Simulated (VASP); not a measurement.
All values below come from HSE06 screened hybrid, VASP's PBE PAW potentials (set 64) (plane waves; VASP).

Input for VASP

### INCAR
```
AEXX = 0.25
ALGO = Normal
EDIFF = 1E-5
ENCUT = 400
GGA = PE
HFSCREEN = 0.2
ISIF = 0
ISMEAR = 0
ISYM = 0
LASPH = .TRUE.
LCHARG = .FALSE.
LHFCALC = .TRUE.
LREAL = Auto
LWAVE = .FALSE.
NELECT = 260.0
NELM = 50
NELMIN = 4
PREC = Normal
PRECFOCK = Fast
SIGMA = 0.05
SYSTEM = OSi64
```

POSCAR:
```
OSi64
10.9370750
  0.9999999726   0.0000000000   0.0000000000
  0.0000000000   0.9999999726   0.0000000000
  0.0000000000   0.0000000000   0.9999999726
Si O
64 1
Cart
  0.5006103391   0.9973247956   0.9966702312
  0.6292847057   0.1205041305   0.1203208301
  0.7524698061   0.2491941887   0.9967975001
  0.8705886875   0.3754884698   0.1234235568
  0.7526329686   0.9972808974   0.2491957975
  0.8706476243   0.1236445669   0.3757195700
  0.0014145015   0.9975049635   0.9978353417
  0.1234161799   0.1243345340   0.1245243294
  0.2492224828   0.2490631183   0.0009267258
  0.3773182041   0.3724939927   0.1242950124
  0.5006438182   0.5005144467   0.0008670789
  0.6254573021   0.6262749326   0.1245358661
  0.7522909736   0.7483807262   0.9979624996
  0.8767303015   0.8730988754   0.1242281277
  0.2491345617   0.0009184296   0.2494481997
  0.3769667421   0.1247840382   0.3727120074
  0.5061212975   0.2437280341   0.2437071198
  0.6248926501   0.3728050636   0.3728689686
  0.7486825700   0.5004662822   0.2495173049
  0.8725924367   0.6254761099   0.3751099665
  0.5003994698   0.0011249557   0.5005840180
  0.6255646358   0.1242020220   0.6265397828
  0.7485359092   0.2493368057   0.5006819603
  0.8729875966   0.3746477113   0.6253636739
  0.7521941457   0.9976161108   0.7489884908
  0.8769014204   0.1239322598   0.8732177475
  0.0013451673   0.4974233801   0.0023993565
  0.1261709086   0.6236566688   0.1286141857
  0.2523228867   0.7485363120   0.0022704884
  0.3742985376   0.8791521765   0.1232789366
  0.9897002971   0.2440351021   0.2439869791
  0.1035345274   0.3695611791   0.3690710704
  0.2686765204   0.4811729492   0.2745384418
  0.3802137254   0.6463453832   0.3690162923
  0.5057145637   0.7600926463   0.2439919666
  0.6262860771   0.8791027642   0.3755893826
  0.0008002854   0.0022666470   0.4981076896
  0.1265633665   0.1285831709   0.6232207205
  0.2682400538   0.2751889874   0.4809412541
  0.3800546610   0.3695896138   0.6457355926
  0.4745735782   0.4815611616   0.4810094815
  0.6210743781   0.6228971677   0.6230121897
  0.7474360579   0.7488961231   0.4980599521
  0.8766184080   0.8730513495   0.6259588204
  0.2521105626   0.0020019093   0.7483815586
  0.3741175213   0.1236072577   0.8783670630
  0.5055534382   0.2443042635   0.7593377000
  0.6262923152   0.3756630530   0.8784333092
  0.7478280533   0.4978459849   0.7484765818
  0.8769041324   0.6251940199   0.8734992886
  0.0019192973   0.7476568627   0.2514251214
  0.1241603906   0.8770010038   0.3750858555
  0.9962599212   0.4996112047   0.4996079174
  0.1292704975   0.6205301508   0.6206594628
  0.2500893858   0.7535172208   0.4996679199
  0.3752409459   0.8766920652   0.6254096070
  0.0022997368   0.2507656512   0.7474916601
  0.1244234180   0.3745001595   0.8769061213
  0.2500939900   0.4996488789   0.7536440399
  0.3752051698   0.6253792214   0.8768662122
  0.4991516418   0.7473661721   0.7475262045
  0.6258889156   0.8729174041   0.8732945290
  0.0043694411   0.7454665393   0.7459677019
  0.1246783172   0.8730575548   0.8733669812
  0.3417997450   0.4079962910   0.4074627686
```

KPOINTS:
```
K-points
0
G
  1 1 1
0 0 0
```

POTCAR, in this order: Si O (PBE.64 set). Program: vasp_gam. Read from the step before: WAVECAR.

**Question.** What will the output report for the largest plane-wave count and the FFT grid (NGX, NGY, NGZ)?

**Answer.** 
| Quantity | Value |
|---|---|
| largest plane-wave count | 11924 |
| FFT grid (NGX, NGY, NGZ) | 54 × 54 × 54 |

The cell is a supercell with a defect, built from Si (diamond): O_i, charge +2. The cell's shape comes from a PBE relaxation. The run is not spin-polarised, so no state with unpaired spins was tried.
